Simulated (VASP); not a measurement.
# MnAl4 (Im-3m) in VASP: single point with LDA

Aim: the single point of MnAl4 with LDA.

Program: VASP 6.6.1. These are calculated values, not measurements. Logs are shortened: lines on timing, memory, paths and dates and some standing lists are left out, and cuts for length are marked.

### 1 The cell of the first run

Symmetry: Im-3m, No. 229, cubic system. Conventional cell: a = 5.521 Å, b = 5.521 Å, c = 5.521 Å, α = 90.00°, β = 90.00°, γ = 90.00°. Mn (site symmetry m-3m) has 8 Al at 2.39 Å within 3.2 Å. Within 3.2 Å of Al (site symmetry -3m) lie 2 Mn at 2.39 Å and 6 Al at 2.76 Å.

### 2 Single point, LDA, collinear spin, ferromagnetic start

INCAR reads:

```
PREC = Accurate
ENCUT = 520
EDIFF = 1E-6
ISMEAR = -1
SIGMA = 0.15
LREAL = F
LASPH = T
NELM = 150
ALGO = Normal
ISIF = 2
LWAVE = F
LCHARG = F
ISPIN = 2
MAGMOM = 3.5 0 0 0 0
LORBIT = 11
LMAXMIX = 4
NBANDS = 24
```

KPOINTS reads:

```
regular mesh
0
Gamma
  10 10 10
```

POSCAR reads:

```
MnAl4
1.0
   -2.7606677400      2.7606677400      2.7606677400
    2.7606677400     -2.7606677400      2.7606677400
    2.7606677400      2.7606677400     -2.7606677400
Mn Al
1 4
Direct
    0.0000000000      0.0000000000      0.0000000000
    0.0000000000      0.0000000000      0.5000000000
    0.0000000000      0.5000000000      0.0000000000
    0.5000000000      0.0000000000      0.0000000000
    0.5000000000      0.5000000000      0.5000000000
```

Potentials or basis: VASP PAW LDA potentials, release 64 (Mn_pv, Al).

Command:

```sh
> cat potpaw_LDA.64/Mn_pv/POTCAR potpaw_LDA.64/Al/POTCAR > POTCAR
> mpirun -np 1 vasp_std > vasp.out
```

OUTCAR:

```text
PREC = Accurate
   ENCUT = 520
   EDIFF = 1E-6
   ISMEAR = -1
   LREAL = F
   LASPH = T
   NELM = 150
   ISIF = 2
   ISPIN = 2
   LORBIT = 11

 ion  position               nearest neighbor table
   1  0.000  0.000  0.000-   2 2.39   3 2.39   4 2.39   5 2.39   2 2.39   3 2.39   4 2.39   5 2.39

   2  0.000  0.000  0.500-   1 2.39   1 2.39   4 2.76   5 2.76   3 2.76   3 2.76   4 2.76   5 2.76

   3  0.000  0.500  0.000-   1 2.39   1 2.39   4 2.76   5 2.76   2 2.76   2 2.76   5 2.76   4 2.76

   4  0.500  0.000  0.000-   1 2.39   1 2.39   3 2.76   5 2.76   5 2.76   2 2.76   2 2.76   3 2.76

   5  0.500  0.500  0.500-   1 2.39   1 2.39   3 2.76   4 2.76   4 2.76   3 2.76   2 2.76   2 2.76

  LATTYP: Found a body centered cubic cell.
 ALAT       =     5.5213354800

  Lattice vectors:

 A1 = (  -2.7606677400,   2.7606677400,   2.7606677400)
 A2 = (   2.7606677400,  -2.7606677400,   2.7606677400)
 A3 = (   2.7606677400,   2.7606677400,  -2.7606677400)

Analysis of symmetry for initial positions (statically):
=====================================================================
 Subroutine PRICEL returns:
 Original cell was already a primitive cell.

 Routine SETGRP: Setting up the symmetry group for a
 body centered cubic supercell.

 Subroutine GETGRP returns: Found 48 space group operations
 (whereof 48 operations were pure point group operations)
 out of a pool of 48 trial point group operations.

The static configuration has the point symmetry O_h .

Analysis of symmetry for dynamics (positions and initial velocities):
=====================================================================
 Subroutine PRICEL returns:
 Original cell was already a primitive cell.

 Routine SETGRP: Setting up the symmetry group for a
 body centered cubic supercell.

 Subroutine GETGRP returns: Found 48 space group operations
 (whereof 48 operations were pure point group operations)
 out of a pool of 48 trial point group operations.

The dynamic configuration has the point symmetry O_h .

Analysis of structural, dynamic, and magnetic symmetry:
=====================================================================
 Subroutine PRICEL returns:
 Original cell was already a primitive cell.

 Routine SETGRP: Setting up the symmetry group for a
 body centered cubic supercell.

 Subroutine GETGRP returns: Found 48 space group operations
 (whereof 48 operations were pure point group operations)
 out of a pool of 48 trial point group operations.

The overall configuration has the point symmetry O_h .

 Subroutine INISYM returns: Found 48 space group operations
 (whereof 48 operations are pure point group operations),
 and found     1 'primitive' translations

[... 129 lines left out ...]
   LEPSILON=     F    determine dielectric tensor
   LRPA    =     F    only Hartree local field effects (RPA)
 spin polarized calculation
  energy-cutoff  :      520.00
  volume of cell :       84.16
 maximum number of plane-waves:      2310
   NGX = 17   NGY = 17   NGZ = 17

 number of electron      24.9999981 magnetization       0.0010950

 Free energy of the ion-electron system (eV)
  ---------------------------------------------------
  ext. energy  EPLUGINS =         0.00000000
  ---------------------------------------------------
  free energy    TOTEN  =       -27.43485481 eV

  energy without entropy =      -27.22020227  energy(sigma->0) =      -27.32752854

 E-fermi :   6.9632     XC(G=0): -10.3671

 val. band max:        6.9604829759   @ k =  -0.3000   0.3000   0.2000
 cond. band min:       6.9856832681   @ k =   0.2000   0.2000   0.0000
 fundamental gap:      0.0252002922
 Fermi energy:         6.9631764273

 spin component 1

 k-point     1 :       0.0000    0.0000    0.0000
  band No.  band energies     occupation
      1     -40.4055      1.00000
      2     -40.4055      1.00000
      3     -40.4055      1.00000
      4      -3.0618      1.00000
      5       3.6945      1.00000
      6       3.6945      1.00000
[... 637 lines left out ...]
     23      13.6929      0.00000
     24      15.8830      0.00000

 [... further k-points ...]

 spin component 2

 k-point     1 :       0.0000    0.0000    0.0000
  band No.  band energies     occupation
      1     -40.4049      1.00000
      2     -40.4049      1.00000
      3     -40.4049      1.00000
      4      -3.0617      1.00000
      5       3.6947      1.00000
      6       3.6947      1.00000
[... 637 lines left out ...]
     23      13.6930      0.00000
     24      15.8831      0.00000

 [... further k-points ...]
[... 5 lines left out ...]
  --------------------------------------------------------------------------------------
  -------------------------------------------------------------------------------------
  Total        0.0703830      0.0703830      0.0703830      0.0000000      0.0000000     -0.0000000
  in kB        1.3399108      1.3399108      1.3399108      0.0000000      0.0000000     -0.0000000
  external PRESSURE =       1.3399108 kB  Pullay stress =       0.0000000 kB

 VOLUME and BASIS-vectors are now :
 -----------------------------------------------------------------------------
  energy-cutoff  :      520.00
  volume of cell :       84.16
      direct lattice vectors                 reciprocal lattice vectors
    -2.760667740  2.760667740  2.760667740     0.000000000  0.181115602  0.181115602
     2.760667740 -2.760667740  2.760667740     0.181115602  0.000000000  0.181115602
     2.760667740  2.760667740 -2.760667740     0.181115602  0.181115602  0.000000000

 POSITION                                       TOTAL-FORCE (eV/Angst)
 -----------------------------------------------------------------------------------
      0.00000      0.00000      0.00000         0.000000     -0.000000     -0.000000
      1.38033      1.38033     -1.38033        -0.000000      0.000000      0.000000
      1.38033     -1.38033      1.38033        -0.000000     -0.000000      0.000000
     -1.38033      1.38033      1.38033         0.000000      0.000000      0.000000
      1.38033      1.38033      1.38033        -0.000000     -0.000000     -0.000000
 -----------------------------------------------------------------------------------
    total drift:                               -0.000000     -0.000000     -0.000000

  FREE ENERGIE OF THE ION-ELECTRON SYSTEM (eV)
  ---------------------------------------------------
  free  energy   TOTEN  =       -27.4348548059 eV

  energy  without entropy=      -27.2202022672  energy(sigma->0) =      -27.32752854

 total charge

# of ion       s       p       d       tot
------------------------------------------
    1        0.368   6.379   5.402  12.150
    2        0.458   0.391   0.000   0.849
    3        0.458   0.391   0.000   0.849
    4        0.458   0.391   0.000   0.849
    5        0.458   0.391   0.000   0.849
--------------------------------------------------
tot          2.201   7.941   5.402  15.545

 magnetization (x)

# of ion       s       p       d       tot
------------------------------------------
    1        0.000  -0.000   0.000   0.000
    2       -0.000   0.000   0.000  -0.000
    3       -0.000   0.000   0.000  -0.000
    4       -0.000   0.000   0.000  -0.000
    5       -0.000   0.000   0.000  -0.000
--------------------------------------------------
tot         -0.000   0.000   0.000   0.000
```

OSZICAR:

```text
N       E                     dE             d eps       ncg     rms          rms(c)
DAV:   1     0.104551021658E+03    0.10455E+03   -0.12001E+04  5200   0.917E+02
DAV:   2    -0.233695248460E+02   -0.12792E+03   -0.12139E+03  4840   0.221E+02
DAV:   3    -0.280228170899E+02   -0.46533E+01   -0.46088E+01  5680   0.458E+01
DAV:   4    -0.280850216620E+02   -0.62205E-01   -0.62189E-01  5088   0.544E+00
DAV:   5    -0.280864527571E+02   -0.14311E-02   -0.14311E-02  5632   0.857E-01    0.189E+01
DAV:   6    -0.304992592975E+02   -0.24128E+01   -0.23237E+01  5120   0.373E+01    0.188E+01
DAV:   7    -0.278718537922E+02    0.26274E+01   -0.21401E+01  5432   0.358E+01    0.793E+00
DAV:   8    -0.274650372782E+02    0.40682E+00   -0.18088E+00  4968   0.101E+01    0.377E+00
DAV:   9    -0.274407826696E+02    0.24255E-01   -0.90209E-02  5280   0.161E+00    0.109E+00
DAV:  10    -0.274346927942E+02    0.60899E-02   -0.23069E-02  5432   0.863E-01    0.558E-01
DAV:  11    -0.274348224809E+02   -0.12969E-03   -0.31339E-03  5128   0.400E-01    0.214E-01
DAV:  12    -0.274348461454E+02   -0.23664E-04   -0.14883E-04  5264   0.874E-02    0.616E-02
DAV:  13    -0.274348527674E+02   -0.66220E-05   -0.28673E-05  5568   0.303E-02    0.293E-02
DAV:  14    -0.274348541568E+02   -0.13894E-05   -0.11448E-05  4856   0.151E-02    0.137E-02
DAV:  15    -0.274348548059E+02   -0.64914E-06   -0.26264E-06  3184   0.982E-03
   1 F= -.27434855E+02 E0= -.27327529E+02  d E =-.214653E+00  mag=     0.0005
```

Run time: 1.8 min. Hardware: 1 thread of Intel Xeon 6975P-C (Granite Rapids), shared host; peak memory 0.27 GiB.

Results:

| Property | Result |
| --- | --- |
| Free energy | -27.4349 eV |
| Pressure | 0.1 GPa |
| Net moment | 0.00 μB per cell |
| Valence electrons inside the program's atomic spheres | Mn 12.15; Al 0.85 |

Caveat: the starting moments collapsed, and a magnetic state may lie lower.
